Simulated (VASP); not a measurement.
Energy against volume of Mg2Si (antifluorite). All values below come from PW91 GGA, VASP's PBE PAW potentials (set 64) (plane waves; VASP). Run with 520 eV cut-off, 6×6×6 Γ-centred mesh, Gaussian smearing of 0.050 eV, potentials Mg Si.

| V (Å³/atom) | E (eV/atom) |
|---|---|
| 20.785 | -2.96392 |
| 21.428 | -2.96734 |
| 22.071 | -2.96413 |
| 22.714 | -2.95525 |

Problem. Fit these four points and predict the energy of the run at 20.142 Å³/atom.

Solution. A cubic in V^(−2/3), the third-order Birch-Murnaghan form, passes through the four points with V0 = 21.42 Å³/atom and B0 = 55 GPa, and gives -2.9527 eV/atom there. The run gave -2.9528 eV/atom, -0.1 meV/atom from the fit; all five points give B0 = 55 GPa.

The compound is Mg2Si in the antifluorite structure. It was relaxed first.
